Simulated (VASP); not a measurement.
# WSeS in VASP: single point with PBEsol+D4

Aim: the single point of WSeS with PBEsol+D4.

Everything below comes from runs of VASP 6.6.1. Logs are shortened: lines on timing, memory, paths and dates and some standing lists are left out, and cuts for length are marked.

### Step 1. Starting point

The cell holds a slab with vacuum, 3 atoms: a = 3.213 Å, b = 3.213 Å, c = 25.980 Å, α = 90.00°, β = 90.00°, γ = 120.00°.

The cell was built by a generator and needn't be a form met in nature.

### Step 2. Single point, PBEsol+D4

Contents of INCAR:

```
PREC = Accurate
ENCUT = 520
EDIFF = 1E-6
ISMEAR = 0
SIGMA = 0.04
LREAL = F
LASPH = T
NELM = 100
ALGO = Normal
ISIF = 2
LWAVE = F
LCHARG = F
LDIPOL = T
IDIPOL = 3
DIPOL = 0.5 0.5 0.356
GGA = PS
IVDW = 13
NBANDS = 20
```

Contents of KPOINTS:

```
regular mesh
0
Gamma
  12 12 1
```

Contents of POSCAR:

```
WSeS
1.0
    3.2130557320      0.0000000000      0.0000000000
   -1.6065278660      2.7825878877      0.0000000000
    0.0000000000      0.0000000000     25.9800000000
S W Se
1 1 1
Direct
    0.6666666667      0.3333333333      0.2949851097
    0.3333333333      0.6666666667      0.3538392325
    0.6666666667      0.3333333333      0.4193078759
```

Potentials or basis: VASP PAW PBE potentials, release 64 (S, W_sv, Se).

On the command line:

```console
> cat potpaw_PBE.64/S/POTCAR potpaw_PBE.64/W_sv/POTCAR potpaw_PBE.64/Se/POTCAR > POTCAR
> mpirun -np 1 vasp_std > vasp.out
```

OUTCAR:

```text
PREC = Accurate
   ENCUT = 520
   EDIFF = 1E-6
   ISMEAR = 0
   LREAL = F
   LASPH = T
   NELM = 100
   ISIF = 2
   GGA = PS
   IVDW = 13

 ion  position               nearest neighbor table
   1  0.667  0.333  0.295-   2 2.40   2 2.40   2 2.40
   2  0.333  0.667  0.354-   1 2.40   1 2.40   1 2.40   3 2.52   3 2.52   3 2.52
   3  0.667  0.333  0.419-   2 2.52   2 2.52   2 2.52

  LATTYP: Found a hexagonal cell.
 ALAT       =     3.2130557320
 C/A-ratio  =     8.0857607732

  Lattice vectors:

 A1 = (   3.2130557320,   0.0000000000,   0.0000000000)
 A2 = (  -1.6065278660,   2.7825878877,   0.0000000000)
 A3 = (   0.0000000000,   0.0000000000,  25.9800000000)

Analysis of symmetry for initial positions (statically):
=====================================================================
 Subroutine PRICEL returns:
 Original cell was already a primitive cell.

 Routine SETGRP: Setting up the symmetry group for a
 hexagonal supercell.

 Subroutine GETGRP returns: Found  6 space group operations
 (whereof  6 operations were pure point group operations)
 out of a pool of 24 trial point group operations.

The static configuration has the point symmetry C_3v.

Analysis of symmetry for dynamics (positions and initial velocities):
=====================================================================
 Subroutine PRICEL returns:
 Original cell was already a primitive cell.

 Routine SETGRP: Setting up the symmetry group for a
 hexagonal supercell.

 Subroutine GETGRP returns: Found  6 space group operations
 (whereof  6 operations were pure point group operations)
 out of a pool of 24 trial point group operations.

The dynamic configuration has the point symmetry C_3v.

 Subroutine INISYM returns: Found  6 space group operations
 (whereof  6 operations are pure point group operations),
 and found     1 'primitive' translations

----------------------------------------------------------------------------------------

                                     Primitive cell

  volume of cell :     232.2770

  direct lattice vectors                    reciprocal lattice vectors
     3.213055732  0.000000000  0.000000000     0.311230207  0.179688844  0.000000000
    -1.606527866  2.782587888  0.000000000     0.000000000  0.359377687  0.000000000
     0.000000000  0.000000000 25.980000000     0.000000000  0.000000000  0.038491147

  length of vectors
     3.213055732  3.213055732 25.980000000     0.359377687  0.359377687  0.038491147

  position of ions in fractional coordinates (direct lattice)
     0.666666667  0.333333333  0.294985110
     0.333333333  0.666666667  0.353839233
     0.666666667  0.333333333  0.419307876

  ion indices of the primitive-cell ions
   primitive index   ion index
                 1           1
                 2           2
                 3           3

----------------------------------------------------------------------------------------

 KPOINTS: regular mesh

Automatic generation of k-mesh.
 Grid dimensions read from file:
 generate k-points for:   12   12    1

 Generating k-lattice:

  Cartesian coordinates                     Fractional coordinates (reciprocal lattice)
     0.025935851  0.014974070  0.000000000     0.083333333  0.000000000  0.000000000
     0.000000000  0.029948141  0.000000000     0.000000000  0.083333333  0.000000000
     0.000000000  0.000000000  0.038491147     0.000000000  0.000000000  1.000000000

  Length of vectors
     0.029948141  0.029948141  0.038491147

  Shift w.r.t. Gamma in fractional coordinates (k-lattice)
     0.000000000  0.000000000  0.000000000

 Subroutine IBZKPT returns following result:
 ===========================================

 Found     19 irreducible k-points:

 Following reciprocal coordinates:
            Coordinates               Weight
  0.000000  0.000000  0.000000      1.000000
  0.083333  0.000000  0.000000      6.000000
  0.166667  0.000000  0.000000      6.000000
  0.250000  0.000000  0.000000      6.000000
  0.333333  0.000000  0.000000      6.000000
  0.416667  0.000000  0.000000      6.000000
[... 11 lines left out ...]
  0.333333  0.250000  0.000000     12.000000
  0.333333  0.333333  0.000000      2.000000
   k-points           NKPTS =     19   k-points in BZ     NKDIM =     19   number of bands    NBANDS=     20
   number of dos      NEDOS =    301   number of ions     NIONS =      3
   total plane-waves  NPLWV = 112896
   dimension x,y,z NGX =    24 NGY =   24 NGZ =  196
   dimension x,y,z NGXF=    48 NGYF=   48 NGZF=  392
   ions per type =               1   1   1
   NGX,Y,Z   is equivalent  to a cutoff of  12.42, 12.42, 12.54 a.u.
   NGXF,Y,Z  is equivalent  to a cutoff of  24.84, 24.84, 25.08 a.u.
 SYSTEM =  unknown system
   PREC   = accura    normal or accurate (medium, high low for compatibility)
   ISTART =      0    job   : 0-new  1-cont  2-samecut
   ICHARG =      2    charge: 1-file 2-atom 10-const
   ISPIN  =      1    spin polarized calculation?
   LNONCOLLINEAR =      F non collinear calculations
   LSORBIT =      F    spin-orbit coupling
   LASPH  =      T    aspherical Exc in radial PAW
   ENCUT  =  520.0 eV  38.22 Ry    6.18 a.u.   5.97  5.97 48.31*2*pi/ulx,y,z
   NELM   =    100;   NELMIN=  2; NELMDL= -5     # of ELM steps
   EDIFF  = 0.1E-05   stopping-criterion for ELM
   LREAL  =      F    real-space projection
   EDIFFG = 0.1E-04   stopping-criterion for IOM
   NSW    =      0    number of steps for IOM
   IBRION =     -1    ionic relax: 0-MD 1-quasi-New 2-CG
   NFREE  =      0    steps in history (QN), initial steepest desc. (CG)
   ISIF   =      2    stress and relaxation
   ISYM   =      2    0-nonsym 1-usesym 2-fastsym
   POTIM  = 0.5000    time-step for ionic-motion
   TEBEG  =    0.0;   TEEND  =   0.0 temperature during run
   PSTRESS=    0.0 pullay stress
   NELECT =      26.0000    total number of electrons
   NUPDOWN=      -1.0000    fix difference up-down
   EMIN   =  10.00;   EMAX   =-10.00  energy-range for DOS
   EFERMI =   0.00;   METHOD = LEGACY
   ISMEAR =     0;   SIGMA  =   0.04  broadening in eV -4-tet -1-fermi 0-gaus
   EFERMI_NEDOS =   21; number of points for ismear=-14 and -15
   IALGO  =     38    algorithm
   IMIX   =      4    mixing-type and parameters
     AMIX     =   0.40;   BMIX     =  1.00
     AMIX_MAG =   1.60;   BMIX_MAG =  1.00
  volume/ion in A,a.u.               =      77.43       522.49
  Fermi-wavevector in a.u.,A,eV,Ry     =   0.788976  1.490949  8.469399  0.622483
  Thomas-Fermi vector in A             =   1.894025
   LORBIT       =      0    0 simple, 1 ext, 2 COOP (PROOUT), +10 PAW based schemes
   GGA     = PS    functional components
   LHFCALC =     F    Hartree Fock is set to
   AEXX    =    0.0000 exact exchange contribution
   IVDW    =    13    specifies the selected vdW correction
   LEPSILON=     F    determine dielectric tensor
   LRPA    =     F    only Hartree local field effects (RPA)
 non-spin polarized calculation
 Gauss-broadening in eV      SIGMA  =   0.04
  energy-cutoff  :      520.00
  volume of cell :      232.28
 maximum number of plane-waves:      6336
 NGX is ok and might be reduce to    24
   NGX = 11   NGY = 11   NGZ = 97

 dipolmoment           0.000000      0.000000      0.000015 electrons x Angstroem

 number of electron      26.0000005 magnetization

 dipolmoment           0.000000      0.000000     -0.033381 electrons x Angstroem

 Free energy of the ion-electron system (eV)
  ---------------------------------------------------
  ext. energy  EPLUGINS =         0.00000000
  ---------------------------------------------------
  free energy    TOTEN  =       -24.21321974 eV

  energy without entropy =      -24.21321974  energy(sigma->0) =      -24.21321974

 E-fermi :  -2.2868     XC(G=0):  -3.0648

 val. band max:       -2.5948511819   @ k =   0.3333   0.3333   0.0000
 cond. band min:      -0.7965292286   @ k =   0.3333   0.3333   0.0000
 fundamental gap:      1.7983219533
 Fermi energy:        -2.2868066564

 k-point     1 :       0.0000    0.0000    0.0000
  band No.  band energies     occupation
      1     -76.4901      2.00000
      2     -40.7612      2.00000
      3     -40.5936      2.00000
      4     -40.5936      2.00000
      5     -17.5056      2.00000
      6     -15.9219      2.00000
[... 12 lines left out ...]
     19       2.6507      0.00000
     20       2.8694      0.00000

 k-point     2 :       0.0833    0.0000    0.0000
  band No.  band energies     occupation
      1     -76.4891      2.00000
      2     -40.7573      2.00000
      3     -40.6145      2.00000
      4     -40.5985      2.00000
      5     -17.3920      2.00000
      6     -15.8714      2.00000
[... 12 lines left out ...]
     19       2.9249      0.00000
     20       3.0068      0.00000

 k-point     3 :       0.1667    0.0000    0.0000
  band No.  band energies     occupation
      1     -76.4864      2.00000
      2     -40.7468      2.00000
      3     -40.6710      2.00000
      4     -40.6117      2.00000
      5     -17.0667      2.00000
      6     -15.7278      2.00000
[... 12 lines left out ...]
     19       3.3968      0.00000
     20       3.4084      0.00000

 k-point     4 :       0.2500    0.0000    0.0000
  band No.  band energies     occupation
      1     -76.4827      2.00000
      2     -40.7473      2.00000
      3     -40.7323      2.00000
      4     -40.6297      2.00000
      5     -16.5780      2.00000
      6     -15.5161      2.00000
[... 12 lines left out ...]
     19       3.9589      0.00000
     20       4.0631      0.00000

 k-point     5 :       0.3333    0.0000    0.0000
  band No.  band energies     occupation
      1     -76.4791      2.00000
      2     -40.8226      2.00000
      3     -40.7178      2.00000
      4     -40.6476      2.00000
      5     -16.0158      2.00000
      6     -15.2815      2.00000
[... 12 lines left out ...]
     19       4.2690      0.00000
     20       4.6696      0.00000

 k-point     6 :       0.4167    0.0000    0.0000
  band No.  band energies     occupation
      1     -76.4764      2.00000
      2     -40.8770      2.00000
      3     -40.7072      2.00000
      4     -40.6606      2.00000
      5     -15.5328      2.00000
      6     -15.0897      2.00000
[... 12 lines left out ...]
     19       4.5950      0.00000
     20       4.8630      0.00000

 k-point     7 :       0.5000    0.0000    0.0000
  band No.  band energies     occupation
      1     -76.4754      2.00000
      2     -40.8968      2.00000
      3     -40.7033      2.00000
      4     -40.6654      2.00000
      5     -15.3348      2.00000
      6     -15.0127      2.00000
[... 12 lines left out ...]
     19       4.8233      0.00000
     20       5.0215      0.00000
[... 162 lines left out ...]
 k-point    15 :       0.3333    0.1667    0.0000
  band No.  band energies     occupation
      1     -76.4754      2.00000
      2     -40.8590      2.00000
      3     -40.7045      2.00000
      4     -40.7033      2.00000
      5     -15.3646      2.00000
      6     -15.0008      2.00000
[... 12 lines left out ...]
     19       5.2508      0.00000
     20       5.8057      0.00000

 k-point    16 :       0.4167    0.1667    0.0000
  band No.  band energies     occupation
      1     -76.4745      2.00000
      2     -40.8722      2.00000
      3     -40.7128      2.00000
      4     -40.7000      2.00000
      5     -15.1914      2.00000
      6     -14.9275      2.00000
[... 12 lines left out ...]
     19       5.7342      0.00000
     20       6.2569      0.00000

 k-point    17 :       0.2500    0.2500    0.0000
  band No.  band energies     occupation
      1     -76.4754      2.00000
      2     -40.8411      2.00000
      3     -40.7229      2.00000
      4     -40.7033      2.00000
      5     -15.3743      2.00000
      6     -14.9968      2.00000
[... 12 lines left out ...]
     19       5.2414      0.00000
     20       5.5882      0.00000

 k-point    18 :       0.3333    0.2500    0.0000
  band No.  band energies     occupation
      1     -76.4740      2.00000
      2     -40.8448      2.00000
      3     -40.7534      2.00000
      4     -40.6980      2.00000
      5     -15.1085      2.00000
      6     -14.8757      2.00000
[... 12 lines left out ...]
     19       4.9329      0.00000
     20       6.2866      0.00000

 k-point    19 :       0.3333    0.3333    0.0000
  band No.  band energies     occupation
      1     -76.4736      2.00000
      2     -40.8210      2.00000
      3     -40.7898      2.00000
      4     -40.6961      2.00000
      5     -15.0139      2.00000
      6     -14.8247      2.00000
[... 12 lines left out ...]
     19       4.2866      0.00000
     20       6.5810      0.00000

------------------------ aborting loop because EDIFF is reached ----------------------------------------

 vacuum level on the upper side and lower side of the slab       (xc-potential included)        -0.339         0.323

  DFT-D4 for vdW energy calculation

  Edisp (eV):   -0.54762

  FORCE on cell =-STRESS in cart. coord.  units (eV):
  Direction    XX          YY          ZZ          XY          YZ          ZX
  --------------------------------------------------------------------------------------
  -------------------------------------------------------------------------------------
  Total      -0.58941    -0.58941     0.14117    -0.00000    -0.00000     0.00000
  in kB      -4.06555    -4.06555     0.97376    -0.00000    -0.00000     0.00000
  external pressure =       -2.39 kB  Pullay stress =        0.00 kB

 VOLUME and BASIS-vectors are now :
 -----------------------------------------------------------------------------
  energy-cutoff  :      520.00
  volume of cell :      232.28
      direct lattice vectors                 reciprocal lattice vectors
     3.213055732  0.000000000  0.000000000     0.311230207  0.179688844  0.000000000
    -1.606527866  2.782587888  0.000000000     0.000000000  0.359377687  0.000000000
     0.000000000  0.000000000 25.980000000     0.000000000  0.000000000  0.038491147

 POSITION                                       TOTAL-FORCE (eV/Angst)
 -----------------------------------------------------------------------------------
      1.60653      0.92753      7.66371         0.000000     -0.000000     -0.020500
     -0.00000      1.85506      9.19274        -0.000000      0.000000     -0.051092
      1.60653      0.92753     10.89362         0.000000      0.000000      0.071592
 -----------------------------------------------------------------------------------
    total drift:                                0.000000      0.000000     -0.000107

  FREE ENERGIE OF THE ION-ELECTRON SYSTEM (eV)
  ---------------------------------------------------
  free  energy   TOTEN  =       -24.7608429521 eV

  energy  without entropy=      -24.7608429521  energy(sigma->0) =      -24.76084295

 vacuum level on the upper side and lower side of the slab         2.516         3.192
```

It took 1.8 min on 1 thread of AMD EPYC 7R13 (Zen 3), shared host; peak memory 0.34 GiB.

What came out:

```
Free energy                : -24.7608 eV
Largest force              : 0.072 eV/Å
Band gap on the k mesh     : 1.80 eV, direct
Dispersion energy per atom : -0.183 eV
```

Forces in eV/Å, atoms in the order of the input:
```
S    0.000  0.000 -0.021
W    0.000  0.000 -0.051
Se   0.000  0.000  0.072
```

Levels at points of the mesh, in eV from the valence-band top:
| k point | band 9 | band 10 | band 11 | band 12 | band 13 | band 14 | band 15 | band 16 | band 17 | band 18 |
| --- | --- | --- | --- | --- | --- | --- | --- | --- | --- | --- |
| (0.00, 0.00, 0.00) | -2.71 | -2.27 | -1.25 | -1.25 | -0.11 | 3.03 | 3.03 | 3.32 | 3.32 | 4.57 |
| (0.50, 0.00, 0.00) | -4.32 | -3.24 | -2.15 | -0.96 | -0.93 | 2.77 | 3.08 | 3.92 | 4.73 | 4.90 |

Caveat: the PAW data sets were made with another functional, which shifts forces and pressure a little; spin-orbit coupling is left out, which moves the levels of the heavy elements.
